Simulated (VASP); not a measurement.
Computed with PBE GGA, VASP's PBE PAW potentials (set 64) (plane waves; VASP).

VASP input:

INCAR:
```
ALGO = Normal   ! blocked Davidson
LREAL = F   ! projection in real space or not
LASPH = T
LMAXMIX = 6
NELM = 100   ! most electronic steps
ENCUT = 520
GGA = PE
LCHARG = F
SYSTEM = Yb
LWAVE = F
LORBIT = 11
EDIFF = 1E-7   ! SCF stop (eV)
SIGMA = 0.05
ISMEAR = 0   ! Gaussian
ICHARG = 11   ! fixed density
PREC = Accurate
```

**POSCAR**
```
Yb
3.8349580
  0.0000000000   0.7071068467   0.7071068467
  0.7071068467   0.0000000000   0.7071068467
  0.7071068467   0.7071068467   0.0000000000
Yb
1
direct
  0.0000000000   0.0000000000   0.0000000000
```

File KPOINTS:
```
k-points along high-symmetry lines
15
Line-mode
Reciprocal
  0.000000   0.000000   0.000000 ! GAMMA
  0.500000   0.000000   0.500000 ! X

  0.500000   0.000000   0.500000 ! X
  0.625000   0.250000   0.625000 ! U

  0.375000   0.375000   0.750000 ! K
  0.000000   0.000000   0.000000 ! GAMMA

  0.000000   0.000000   0.000000 ! GAMMA
  0.500000   0.500000   0.500000 ! L

  0.500000   0.500000   0.500000 ! L
  0.500000   0.250000   0.750000 ! W

  0.500000   0.250000   0.750000 ! W
  0.500000   0.000000   0.500000 ! X
```

POTCAR, in this order: Yb_2 (PBE.64 set). Program: vasp_std. Read from the step before: CHGCAR.

What will the output report for the number of irreducible k-points (NKPTS), largest plane-wave count, number of space-group operations, FFT grid (NGX, NGY, NGZ)?

| Quantity | Value |
|---|---|
| number of irreducible k-points (NKPTS) | 90 |
| largest plane-wave count | 1092 |
| number of space-group operations | 48 |
| FFT grid (NGX, NGY, NGZ) | 30 × 30 × 30 |

The compound is Yb in the fcc structure. It was relaxed first. The 4f electrons are frozen in the core of the potential for divalent Yb, so the filled 4f levels are missing from the bands. A full 4f shell carries no moment.
